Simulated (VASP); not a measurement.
Computed with PBEsol GGA, VASP's PBE PAW potentials (set 64) (plane waves; VASP 6.6.1).

The input files of a VASP run:

### INCAR
```
# general
SYSTEM  = ZrNi5
PREC    = Accurate
ENCUT   = 300
LREAL   = .False.
LASPH   = .True.

# electronic loop
EDIFF   = 1E-6
NELM    = 100
ALGO    = Normal
LMAXMIX = 4

# smearing
ISMEAR  = 0
SIGMA   = 0.272

# functional
GGA     = PS

# spin
ISPIN   = 2

# ions
ISIF    = 2

# output
LWAVE   = .False.
LCHARG  = .False.
LORBIT  = 11
```

**KPOINTS_OPT**
```
k-points along high-symmetry lines
10
Line-mode
Reciprocal
  0.000000   0.000000   0.000000 ! GAMMA
 -0.500000  -0.500000   0.000000 ! X

 -0.500000  -0.500000   0.000000 ! X
 -0.375000  -0.375000   0.250000 ! U

 -0.375000   0.000000   0.375000 ! K
  0.000000   0.000000   0.000000 ! GAMMA

  0.000000   0.000000   0.000000 ! GAMMA
  0.000000   0.000000   0.500000 ! L

  0.000000   0.000000   0.500000 ! L
 -0.500000  -0.250000   0.250000 ! W

 -0.500000  -0.250000   0.250000 ! W
 -0.500000  -0.500000   0.000000 ! X
```

POSCAR:
```
ZrNi5
4.5905980
  0.0000000000   0.7071067865   0.7071067865
  0.7071067865   0.0000000000   0.7071067865
  0.7071067865   0.7071067865   0.0000000000
Zr Ni
1 5
Cart
  0.0000000000   0.0000000000   0.0000000000
  0.3535533933   0.3535533933   0.3535533933
  0.8817197364   0.8817197364   0.8817197364
  0.8817197364   0.5324938367   0.5324938367
  0.5324938367   0.5324938367   0.8817197364
  0.5324938367   0.8817197364   0.5324938367
```

File KPOINTS:
```
Automatic
0
G
6 6 6
0 0 0
```

POTCAR, in this order: Zr_sv Ni (PBE.64 set). Program: vasp_std. The INCAR's line for the spin-polarised start is left out here.

At this cut-off the stress carries a Pulay error, which pulls relaxed volumes low. The run has a spin-polarised start.

Question: Predict the energy per atom (σ→0), cell moment, pressure, largest force, band gap (over mesh and band path).

Answer: 
```json
{
  "energy per atom (σ→0)": "-6.952 eV/atom",
  "cell_moment": "0.00 μB",
  "band gap (over mesh and band path)": "none (metal, semimetal or under 0.01 eV)",
  "pressure": "12.26 GPa",
  "largest_force": "0.275 eV/Å"
}
```

File OSZICAR:
```
...
DAV:  18    -0.418291562959E+02    0.16603E-05   -0.29093E-05  2982   0.611E-02    0.293E-02
DAV:  19    -0.418291569541E+02   -0.65826E-06   -0.12594E-05  2652   0.367E-02    0.196E-02
DAV:  20    -0.418291568856E+02    0.68578E-07   -0.21070E-06  1540   0.135E-02
   1 F= -.41829157E+02 E0= -.41710574E+02  d E =-.237165E+00  mag=     0.0014
       N       E                     dE             ncg
       N       E                     dE             ncg
       N       E                     dE             ncg
       N       E                     dE             ncg
```

The structure comes from a computed database's ZrNi5 entry (F-43m); how it stands against other phases isn't given here. The cell was scaled from that entry's and not relaxed at this level; it is compressed, hence the large positive pressure.
